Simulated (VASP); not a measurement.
Given:

```
CELL_PARAMETERS angstrom
      0.00000     1.78159     1.78159
      1.78159     0.00000     1.78159
      1.78159     1.78159     0.00000
ATOMIC_POSITIONS crystal
  C  0.00000 0.00000 0.00000
  C  0.25000 0.25000 0.25000
```

The numbers are results of r2SCAN meta-GGA, VASP's PBE PAW potentials (set 64) (plane waves; VASP 6.6.1), not measurements. Settings: 600 eV cut-off, 14×14×14 Γ-centred mesh, Gaussian smearing of 0.050 eV, potentials C.

Each row applies one change to this cell, which was relaxed at other settings and keeps the small stress of the first row; at a fixed cut-off the stress holds a Pulay part, so it need not integrate to ΔE exactly. Stress is in GPa, positive when the cell is compressed; gaps are those on the k-mesh, and 0.00 means metallic.

```
change                             ΔE (meV/atom)    σxx    σyy     σzz  largest shear component, with its sign (GPa)  largest force (eV/Å)  gap (eV)
---------------------------------  -------------  -----  -----  ------  --------------------------------------------  --------------------  --------
none                                         0.0  -0.76  -0.76   -0.76                                          0.00                 0.000      4.33
uniaxial strain of +0.5 % along z            0.5  -1.34  -1.34   -6.26                                          0.00                 0.000      4.25
uniaxial strain of -0.5 % along z            0.5  -0.14  -0.14    4.82                                          0.00                 0.000      4.20
uniaxial strain of +1.0 % along z            1.9  -1.87  -1.87  -11.69                                          0.00                 0.000      4.17
uniaxial strain of -1.0 % along z            2.0   0.53   0.53   10.47                                          0.00                 0.000      4.08
uniaxial strain of +1.5 % along z              …      …      …       …                                             …                     …         …
uniaxial strain of -1.5 % along z              …      …      …       …                                             …                     …         …
uniaxial strain of +2.0 % along z            7.7  -2.80  -2.80  -22.33                                          0.00                 0.000      4.02
uniaxial strain of -2.0 % along z            8.0   2.01   2.01   21.99                                          0.00                 0.000      3.82
uniaxial strain of +2.5 % along z           11.9  -3.21  -3.21  -27.54                                          0.00                 0.000      3.94
uniaxial strain of -2.5 % along z           12.6   2.83   2.83   27.86                                          0.00                 0.000      3.70
uniaxial strain of +3.0 % along z           17.1  -3.58  -3.58  -32.68                                          0.00                 0.000      3.87
uniaxial strain of -3.0 % along z           18.2   3.69   3.69   33.81                                          0.00                 0.000      3.57
```

Task: Fill in the missing entries.

Result: 
- uniaxial strain of +1.5 % along z, ΔE (meV/atom): 4.3
- uniaxial strain of +1.5 % along z, σxx: -2.35
- uniaxial strain of +1.5 % along z, σyy: -2.35
- uniaxial strain of +1.5 % along z, σzz: -17.04
- uniaxial strain of +1.5 % along z, largest shear component, with its sign (GPa): 0.00
- uniaxial strain of +1.5 % along z, largest force (eV/Å): 0.000
- uniaxial strain of +1.5 % along z, gap (eV): 4.09
- uniaxial strain of -1.5 % along z, ΔE (meV/atom): 4.5
- uniaxial strain of -1.5 % along z, σxx: 1.25
- uniaxial strain of -1.5 % along z, σyy: 1.25
- uniaxial strain of -1.5 % along z, σzz: 16.19
- uniaxial strain of -1.5 % along z, largest shear component, with its sign (GPa): 0.00
- uniaxial strain of -1.5 % along z, largest force (eV/Å): 0.000
- uniaxial strain of -1.5 % along z, gap (eV): 3.95

Failed runs are left out, and for metals the shear rows, which the mesh's noise covers.

The compound is C in the diamond structure.
